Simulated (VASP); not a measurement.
VASP runs on KNbO₃ (space group R3m) share one base input (PBEsol GGA, plane waves, VASP's PBE PAW potentials (set 64)) and change the settings named in each case.

KPOINTS:
```
Automatic mesh
0
Gamma
7 7 7
0 0 0
```

File POSCAR:
```
KNbO3
1.0
  2.9294250000   1.6913050000   2.4020880000
 -2.9294250000   1.6913050000   2.4020880000
  0.0000000000  -3.3826090000   2.4020880000
K Nb O
1 1 3
Cartesian
  0.0000000000   0.0000009867   7.1106368767
  0.0000000000   0.0000004969   3.5810808322
  1.4599961258   0.8429299694   4.5875076624
 -1.4599961258   0.8429299694   4.5875076624
 -0.0000000000  -1.6858580290   4.5875076624
```

**INCAR**
```
SYSTEM  =  KNbO3
ISMEAR  =  -1   # Fermi-Dirac
PREC  =  Accurate
LCHARG  =  .False.
LMAXMIX  =  4
LASPH  =  .True.   # aspherical one-centre terms
ALGO  =  Normal
EDIFF  =  1E-6   # SCF stop (eV)
ISIF  =  2
ENCUT  =  400
LWAVE  =  .False.
GGA  =  PS
LREAL  =  .False.
NELM  =  100
SIGMA  =  0.05   # width (eV)
```

POTCAR, in this order: K_sv Nb_sv O (PBE.64 set). Program: vasp_std.

| change | E(σ→0) (eV/atom) | pressure (GPa) | largest force (eV/Å) |
|---|---|---|---|
| base run | -8.0812 | -19.69 | 1.020 |
| GGA removed, POTCAR K_sv Nb_sv O (LDA.64 set) | -8.4701 | -23.29 | 0.976 |
| GGA_COMPAT = .FALSE., LNONCOLLINEAR = .TRUE., LSORBIT = .TRUE., MAGMOM = 0.0 0.0 0.0 0.0 0.0 0.0 0.0 0.0 0.0 0.0 0.0 0.0 0.0 0.0 0.0, program vasp_ncl | -8.0979 | -19.69 | 1.023 |
| KPOINTS 1×1×1 Γ-centred mesh | -5.3147 | 12.61 | 29.884 |
 Energies of different potentials or functionals have different zeros.  At 400 eV the pressure can carry a Pulay error.

Left out are runs that ran out of time, are held back, or changed the cell or the kind of run, fixed moments of cells without a moment, rows past the twelfth, gaps on odd meshes, pressures of charged cells and columns that move by less than the noise.

The structure comes from a computed database's KNbO3 entry (R3m); how it stands against other phases isn't given here. The cell was not relaxed at this level, forces remain on its atoms, its lattice was scaled by up to 2.5 %.
